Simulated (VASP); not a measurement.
Data:

```
Ni3Si
1.0
    3.50357     0.00000     0.00000
    0.00000     3.50357     0.00000
    0.00000     0.00000     3.50357
Si Ni
1 3
Cartesian
  0.00000   0.00000   0.00000
  0.00000   1.75178   1.75178
  1.75178   0.00000   1.75178
  1.75178   1.75178   0.00000
```

Computed with PBE GGA, VASP's PBE PAW potentials (set 64) (plane waves; VASP 6.6.1). Numerical set-up: 480 eV cut-off, 12×12×12 Γ-centred mesh, first-order Methfessel-Paxton smearing of 0.10 eV, potentials Si Ni.

Stress in GPa, positive for a compressed cell; the cube axes lie along x, y and z, and the ions stay on their sites.

```json
[
 {"strain": "none", "σxx": "0.47", "σyy": "0.47", "σzz": "0.47"},
 {"strain": "εxx = +0.5 %, εyy = +0.5 %", "σxx": "-1.85", "σyy": "-1.85", "σzz": "-1.14"},
 {"strain": "εxx = -0.5 %, εyy = -0.5 %", "σxx": "2.92", "σyy": "2.92", "σzz": "2.16"},
 {"strain": "εxx = +1.0 %, εyy = +1.0 %", "σxx": "-4.03", "σyy": "-4.03", "σzz": "-2.67"},
 {"strain": "εxx = -1.0 %, εyy = -1.0 %", "σxx": "5.50", "σyy": "5.50", "σzz": "3.92"},
 {"strain": "εxx = +1.5 %, εyy = +1.5 %", "σxx": "-6.10", "σyy": "-6.10", "σzz": "-4.13"},
 {"strain": "εxx = -1.5 %, εyy = -1.5 %", "σxx": "8.26", "σyy": "8.26", "σzz": "5.78"},
 {"strain": "εxx = +2.0 %, εyy = +2.0 %", "σxx": "-8.05", "σyy": "-8.05", "σzz": "-5.52"},
 {"strain": "εxx = -2.0 %, εyy = -2.0 %", "σxx": "11.17", "σyy": "11.17", "σzz": "7.73"}
]
```

**Question.** Fit C11 and C12 to these rows, and predict the stress for εxx = +3.0 %, εyy = +3.0 %.

**Answer.** Least squares on Δσ_i = −C11 ε_i − C12 (ε_j + ε_k) over all components shown gives C11 = 314 GPa and C12 = 165 GPa, and so σxx, σyy, σzz = -13.91, -13.91, -9.45 GPa. The run gave -11.63, -11.63, -8.09 GPa; the difference holds the non-linear terms and numerical noise.

Left out are shears, moved atoms, failed runs and, from the fit, strains over 2.5 %.

The compound is Ni3Si in the L1_2 structure. The run is not spin-polarised, so no magnetic state was tried.
